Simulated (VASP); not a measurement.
# CuPd2F: a set of VASP runs, part 3 of 5

Aim: see what CuPd2F gives as the level of theory, the job and the settings change. The cell is generated by rule, not measured, and may not be a known phase.

VASP 6.6.1, plane waves and PAW; the level of theory is named at each step.

Still holding for the runs below: This run has no spin polarisation, although Cu can carry a moment. The k-mesh is coarse for a metal.

So far, pressure (GPa): step 2 (rough relaxation of the start cell) 0.221; step 3 (k-mesh 4×4×4) 0.230.

## Step 4: Reference run

Level of this step: PBE, no spin polarisation; plane waves and PAW (Cu, Pd, F); invented cell (VASP).

A single point writes out density, ELF and potential.

The input, INCAR:

```
SYSTEM = CuPd2F
PREC = Accurate
ENCUT = 520
EDIFF = 1E-06
NELM = 100
ISMEAR = -1
SIGMA = 0.05
LREAL = .FALSE.
ALGO = Normal
GGA = PE
NBANDS = 25
LORBIT = 11
LWAVE = .FALSE.
LCHARG = .TRUE.
ISIF = 2
LELF = .TRUE.
LVHAR = .TRUE.
```

The input, POSCAR:

```
CuPd2F
1.0
    4.5647656083      0.0000000000      0.0000000000
   -2.2823828042      3.9532029814      0.0000000000
    0.0000000000      0.0000000000      3.7410962095
Cu Pd F
1 2 1
Direct
    0.0000000000      0.0000000000      0.5000000000
    0.3333333300      0.6666666700      0.0000000000
    0.6666666700      0.3333333300      0.0000000000
    0.0000000000      0.0000000000      0.0000000000
```

The input, KPOINTS:

```
Automatic mesh
0
Gamma
7 7 7
0 0 0
```

PAW data sets: Cu, Pd and F (PBE family, release 64).

The run is started by

```console
$ mpirun -np 2 vasp_std
```

Output:

```text
[banner, memory and clock lines left out]
running    2 mpi-ranks, on    1 nodes
 distrk:  each k-point on    2 cores,    1 groups
 distr:  one band on    1 cores,    2 groups

 POSCAR found type information on POSCAR CuPdF
 POSCAR found :  3 types and       4 ions
 LDA part: xc-table for (Slater+PW92), standard interpolation
|                                                                             |
|           W    W    AA    RRRRR   N    N  II  N    N   GGGG   !!!           |
|           W    W   A  A   R    R  NN   N  II  NN   N  G    G  !!!           |
|           W    W  A    A  R    R  N N  N  II  N N  N  G       !!!           |
|           W WW W  AAAAAA  RRRRR   N  N N  II  N  N N  G  GGG   !            |
|           WW  WW  A    A  R   R   N   NN  II  N   NN  G    G                |
|           W    W  A    A  R    R  N    N  II  N    N   GGGG   !!!           |
|                                                                             |
|     The number of bands has been changed from the values supplied in        |
|     The orbitals not found in the WAVECAR file will be initialized with     |
|     random numbers, which is usually adequate. For correlated               |
|     calculations, however, you should redo the groundstate calculation.     |
|     I found NBANDS = 25. Now, NBANDS = 26.                                  |
|                                                                             |

 POSCAR, INCAR and KPOINTS ok, starting setup
 FFT: planning ... GRIDC
 FFT: planning ... GRID_SOFT
 FFT: planning ... GRID
 WAVECAR not read
 entering main loop
       N       E                     dE             d eps       ncg     rms          rms(c)
DAV:   1     0.296769743422E+03    0.29677E+03   -0.17947E+04  1680   0.171E+03
DAV:   2     0.891999046108E+01   -0.28785E+03   -0.27021E+03  1738   0.363E+02
DAV:   3    -0.167775544178E+02   -0.25698E+02   -0.24456E+02  1970   0.112E+02
DAV:   4    -0.175870105797E+02   -0.80946E+00   -0.80341E+00  1918   0.193E+01
DAV:   5    -0.176075791641E+02   -0.20569E-01   -0.20566E-01  2054   0.312E+00    0.180E+01
DAV:   6    -0.270663689093E+02   -0.94588E+01   -0.88785E+01  1852   0.209E+02    0.184E+01
DAV:   7    -0.168119747959E+02    0.10254E+02   -0.18381E+01  2232   0.760E+01    0.880E+00
DAV:   8    -0.153301665883E+02    0.14818E+01   -0.27920E+00  2010   0.471E+01    0.450E+00
DAV:   9    -0.153510307955E+02   -0.20864E-01   -0.25295E+00  2054   0.603E+01    0.712E+00
DAV:  10    -0.150593410333E+02    0.29169E+00   -0.23987E+00  2214   0.290E+01    0.993E-01
DAV:  11    -0.150707642856E+02   -0.11423E-01   -0.14216E-01  2350   0.113E+01    0.179E+00
DAV:  12    -0.150251257098E+02    0.45639E-01   -0.88390E-02  2056   0.125E+01    0.166E-01
DAV:  13    -0.150246901262E+02    0.43558E-03   -0.60290E-03  2308   0.745E-01    0.177E-01
DAV:  14    -0.150242871481E+02    0.40298E-03   -0.52370E-04  2290   0.468E-01    0.606E-02
DAV:  15    -0.150242421257E+02    0.45022E-04   -0.26291E-04  2530   0.470E-01    0.484E-02
DAV:  16    -0.150242494264E+02   -0.73007E-05   -0.20412E-04  2350   0.373E-01    0.542E-02
DAV:  17    -0.150242240316E+02    0.25395E-04   -0.60445E-05  2004   0.232E-01    0.519E-03
DAV:  18    -0.150242223074E+02    0.17242E-05   -0.21230E-06  1016   0.226E-02    0.233E-03
DAV:  19    -0.150242224337E+02   -0.12628E-06   -0.49459E-07   868   0.789E-03
   1 F= -.15024222E+02 E0= -.15001822E+02  d E =-.448015E-01
```

Run time: 30 s. Hardware: 2 MPI ranks of Intel Xeon Platinum 8259CL at 2.50GHz (Skylake/Cascade Lake), shared host; peak memory 0.33 GiB.

From OUTCAR (step 4):

```text
  LATTYP: Found a hexagonal cell.
 ALAT       =     4.5647656083
 C/A-ratio  =     0.8195593225

The static configuration has the point symmetry D_6h.

 Found     32 irreducible k-points:

   k-points           NKPTS =     32   k-points in BZ     NKDIM =     32   number of bands    NBANDS=     26

   dimension x,y,z NGX =    36 NGY =   36 NGZ =   28
   dimension x,y,z NGXF=    72 NGYF=   72 NGZF=   56

   ENCUT  =  520.0 eV  38.22 Ry    6.18 a.u.   8.49  8.49  6.96*2*pi/ulx,y,z

   NELECT =      38.0000    total number of electrons

 E-fermi :   4.5300

 k-point     1 :       0.0000    0.0000    0.0000
  band No.  band energies     occupation
    ...
     16       3.7637      2.00000
     17       3.8286      2.00000
     18       3.8286      2.00000
     19       4.2621      1.99062
     20       4.2621      1.99062
     21      10.9651      0.00000
     22      10.9651      0.00000
     23      11.0128      0.00000
     24      11.9041      0.00000
     25      12.0685      0.00000
    ...

 k-point     2 :       0.1429    0.0000    0.0000
  band No.  band energies     occupation
    ...
     16       3.7630      2.00000
     17       3.7699      2.00000
     18       3.9393      1.99999
     19       4.1527      1.99894
     20       4.2717      1.98866
     21       9.2658      0.00000
     22      10.1295      0.00000
     23      10.7135      0.00000
     24      12.1907      0.00000
     25      13.0298      0.00000
    ...

  Total        0.3709388      0.3709388     -0.3187976     -0.0000000     -0.0000000      0.0000000
  in kB        8.8033173      8.8033174     -7.5658737     -0.0000000     -0.0000000      0.0000000
  external PRESSURE =       3.3469203 kB  Pullay stress =       0.0000000 kB

  energy-cutoff  :      520.00
  volume of cell :       67.51
      direct lattice vectors                 reciprocal lattice vectors
     4.564765608  0.000000000  0.000000000     0.219069299  0.126479718  0.000000000
    -2.282382804  3.953202981  0.000000000     0.000000000  0.252959437  0.000000000
     0.000000000  0.000000000  3.741096210     0.000000000  0.000000000  0.267301332

 POSITION                                       TOTAL-FORCE (eV/Angst)
 -----------------------------------------------------------------------------------
      0.00000      0.00000      1.87055         0.000000      0.000000      0.000000
     -0.00000      2.63547      0.00000        -0.000000     -0.000000     -0.000000
      2.28238      1.31773      0.00000        -0.000000      0.000000      0.000000
      0.00000      0.00000      0.00000         0.000000      0.000000      0.000000
 -----------------------------------------------------------------------------------
    total drift:                                0.000000      0.000000     -0.000000

  FREE ENERGIE OF THE ION-ELECTRON SYSTEM (eV)
  ---------------------------------------------------
  free  energy   TOTEN  =       -15.0242224337 eV

  energy  without entropy=      -14.9794208953  energy(sigma->0) =      -15.00182166

 total charge
# of ion       s       p       d       tot
------------------------------------------
    1        0.318   0.223   9.265   9.806
    2        0.358   0.204   8.609   9.170
    3        0.358   0.204   8.609   9.170
    4        1.753   4.320   0.000   6.072
--------------------------------------------------
tot          2.787   4.950  26.482  34.219

[... 1 part as in an earlier step ...]

[... 7 further parts left out ...]
```

This step gave:

* SCF cycles: 19
* bands: 26
* irreducible k-points: 32
* Fermi energy: 4.53 eV
* pressure: 0.3347 GPa

Electrostatic potential energy in the ab plane at fractional z = 0.000, with atoms of Pd and F within 0.2 Å of it. With pseudopotentials it is smooth inside the atoms' cores, unlike the true potential.

Ten even steps from '_' (-66 eV) to '@' (3 eV), each cell a mean:
```
::**@@@@@@@@%%%%@@@@@@@@++..
##@@@@@@%%**++**%%@@@@@@##++
@@@@@@##==::::==%%@@@@@@@@@@
@@@@##--____..==%%@@@@@@@@@@
@@%%++..____..++@@@@@@@@@@@@
@@##--____..==%%@@@@%%%%%%@@
@@##==::--++%%@@%%++====**%%
@@%%##**##%%@@%%==....::++%%
@@@@@@@@@@@@%%++..____::**@@
@@@@@@@@@@@@##--______==%%@@
@@@@@@@@@@@@**::__..--##@@@@
%%##@@@@@@@@##==--++##@@@@@@
::--##@@@@@@%%####%%@@@@@@**
..::%%@@@@@@@@@@@@@@@@@@##::
```
Columns run along a (4.6 Å; values clipped at the 3rd and 97th percentile), rows up along b (4.6 Å). Atoms in or near the plane, at fractional coordinates: Pd at (0.33, 0.67), Pd at (0.67, 0.33), F at (0.00, 0.00).

ELF in the ab plane at fractional z = 0.000, with atoms of Pd and F within 0.2 Å of it. It is the smooth field of the valence electrons, not physical close to the nuclei.

Ten even steps from '0' (0.00) to '9' (0.80), each cell a mean:
```
99511233211798
96112233211799
41121001211477
11210001210111
12200002211111
23200023222222
33211233321133
32222333200033
21111232000022
11101121000121
34420121001211
99941122222115
99941123321169
79931233211499
```
Columns run along a (4.6 Å), rows up along b (4.6 Å). Atoms in or near the plane, at fractional coordinates: Pd at (0.33, 0.67), Pd at (0.67, 0.33), F at (0.00, 0.00).

Valence density in the ab plane at fractional z = 0.000, with atoms of Pd and F within 0.2 Å of it. It is the smooth field of the valence electrons, not physical close to the nuclei.

Ten even steps from '0' (0 e/Å³) to '9' (13 e/Å³), each cell a mean:
```
62000000000027
10000000000012
00001211000000
00013321000000
00024420000000
00123210000000
00011000001100
00000000122100
00000000243200
00000001343100
00000001221000
11000000100000
54100000000002
95100000000016
```
Columns run along a (4.6 Å), rows up along b (4.6 Å). Atoms in or near the plane, at fractional coordinates: Pd at (0.33, 0.67), Pd at (0.67, 0.33), F at (0.00, 0.00).

In this run the pressure is 0.33 GPa, with stress components up to 0.88 GPa and forces up to 0.000 eV/Å, so either the cell is not fully relaxed at these settings or the loop stopped before the stress settled.

(Continued in part 4 of 5.)

[Lines on the potential files, build, host, timing and source positions are cut from VASP's logs without a mark.]

[Logs are printed without paths, hosts, clocks, repeated set-up lines and the standing remarks that a program may print on its own settings, such as how far it seeks lower states.]

[Hosts, paths, dates, database ids (printed as entryN), source tags and the programs' standing remarks are cut or masked in the printed files.]

[A measured line is paired with the nearest computed mode of its activity, which favours agreement.]

[In band tables of VASP the shares of atoms and orbitals are scaled to a sum of 1 inside the atoms' spheres.]
